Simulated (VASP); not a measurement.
Calculation: PBE GGA, VASP's PBE PAW potentials (set 64) (plane waves; VASP).

VASP input:

INCAR:
```
SYSTEM=C
PREC=Accurate; ENCUT=520; LREAL=F
LASPH=T
EDIFF=1E-8; NELM=100; ALGO=Normal
ISMEAR=0; SIGMA=0.05
GGA=PE
IBRION=1; NSW=30; ISIF=2
EDIFFG=-0.001
LWAVE=F; LCHARG=F
```

File KPOINTS:
```
Automatic
0
Gamma
 11 11 11
```

File POSCAR:
```
C
1
   -0.0000000000     1.7747298574     1.7747298574
    1.7747298574     0.0000000000     1.7747298574
    1.7747298574     1.7747298574     0.0000000000
C
2
Direct
  0.0000000000   0.0000000000   0.0000000000
  0.2500000000   0.2500000000   0.2500000000
```

POTCAR, in this order: C (PBE.64 set). Program: vasp_std.

What VASP printed:

OSZICAR:
```
       N       E                     dE             d eps       ncg     rms          rms(c)
DAV:   1    -0.785976271843E+00   -0.78598E+00   -0.51681E+03   936   0.997E+02
DAV:   2    -0.187293859310E+02   -0.17943E+02   -0.17099E+02  1392   0.113E+02
DAV:   3    -0.188464741549E+02   -0.11709E+00   -0.11709E+00  1016   0.117E+01
DAV:   4    -0.188466165035E+02   -0.14235E-03   -0.14235E-03  1248   0.441E-01
DAV:   5    -0.188466165495E+02   -0.46064E-07   -0.46064E-07   960   0.505E-03    0.566E+00
DAV:   6    -0.183461370858E+02    0.50048E+00   -0.38278E-01   920   0.497E+00    0.340E+00
DAV:   7    -0.181777931148E+02    0.16834E+00   -0.42119E-01  1056   0.532E+00    0.789E-01
DAV:   8    -0.181790893332E+02   -0.12962E-02   -0.18099E-03   936   0.493E-01    0.474E-02
DAV:   9    -0.181791032658E+02   -0.13933E-04   -0.13157E-04  1320   0.102E-01    0.272E-02
DAV:  10    -0.181791158028E+02   -0.12537E-04   -0.13203E-05   912   0.427E-02    0.640E-03
DAV:  11    -0.181791156497E+02    0.15308E-06   -0.38033E-08  1336   0.219E-03    0.132E-03
DAV:  12    -0.181791156427E+02    0.70673E-08   -0.10408E-08   952   0.130E-03
   1 F= -.18179116E+02 E0= -.18179116E+02  d E =-.181791E+02
```

**OUTCAR**
```
------------------------ aborting loop because EDIFF is reached ----------------------------------------
  FORCE on cell =-STRESS in cart. coord.  units (eV):
  Direction    XX          YY          ZZ          XY          YZ          ZX
  --------------------------------------------------------------------------------------
  Total        0.6345556      0.6345556      0.6345556     -0.0000000      0.0000000      0.0000000
  in kB       90.9396978     90.9396978     90.9396978     -0.0000000      0.0000000      0.0000000
  external PRESSURE =      90.9396978 kB  Pullay stress =       0.0000000 kB
  volume of cell :       11.18
      direct lattice vectors                 reciprocal lattice vectors
     0.000000000  1.774729857  1.774729857    -0.281733019  0.281733019  0.281733019
     1.774729857  0.000000000  1.774729857     0.281733019 -0.281733019  0.281733019
     1.774729857  1.774729857  0.000000000     0.281733019  0.281733019 -0.281733019
 POSITION                                       TOTAL-FORCE (eV/Angst)
 -----------------------------------------------------------------------------------
      0.00000      0.00000      0.00000        -0.000000      0.000000      0.000000
      0.88736      0.88736      0.88736         0.000000     -0.000000     -0.000000
 -----------------------------------------------------------------------------------
    total drift:                                0.000000      0.000000      0.000000
  FREE ENERGIE OF THE ION-ELECTRON SYSTEM (eV)
  ---------------------------------------------------
  free  energy   TOTEN  =       -18.1791156427 eV

  energy  without entropy=      -18.1791156427  energy(sigma->0) =      -18.17911564

 reached required accuracy - stopping structural energy minimisation
```
(Selected blocks of OUTCAR.)

OUTCAR:
```
 val. band max:        9.9420072464   @ k =   0.0000   0.0000   0.0000

 cond. band min:      14.1025400422   @ k =   0.3636   0.3636   0.0000


 Fermi energy:        10.2108291335

 k-point     1 :       0.0000    0.0000    0.0000
  band No.  band energies     occupation
      1     -11.7322      2.00000
      2       9.9420      2.00000
      3       9.9420      2.00000
      4       9.9420      2.00000
      5      15.5720      0.00000
      6      15.5720      0.00000
      7      15.5720      0.00000
      8      23.6096      0.00000

 k-point     2 :       0.0909    0.0000    0.0000
  band No.  band energies     occupation
      1     -11.5010      2.00000
      2       8.5001      2.00000
      3       9.5586      2.00000
      4       9.5586      2.00000
      5      16.0753      0.00000
      6      16.0753      0.00000
      7      16.4108      0.00000
      8      23.7930      0.00000

 k-point     3 :       0.1818    0.0000    0.0000
  band No.  band energies     occupation
      1     -10.8108      2.00000
      2       5.6320      2.00000
      3       8.7644      2.00000
      4       8.7644      2.00000
      5      17.1102      0.00000
      6      17.1102      0.00000
      7      17.6038      0.00000
      8      24.3088      0.00000

 k-point     4 :       0.2727    0.0000    0.0000
  band No.  band energies     occupation
      1      -9.6741      2.00000
      2       2.5006      2.00000
      3       7.9938      2.00000
      4       7.9938      2.00000
      5      17.9742      0.00000
      6      17.9742      0.00000
      7      18.3769      0.00000
      8      24.9880      0.00000

 k-point     5 :       0.3636    0.0000    0.0000
  band No.  band energies     occupation
      1      -8.1264      2.00000
      2      -0.4927      2.00000
      3       7.4315      2.00000
      4       7.4315      2.00000
      5      18.3710      0.00000
      6      18.3710      0.00000
      7      18.7890      0.00000
...
```

The compound is C in the diamond structure. This cell is one point of a volume scan, at 0.98 of the reference volume.
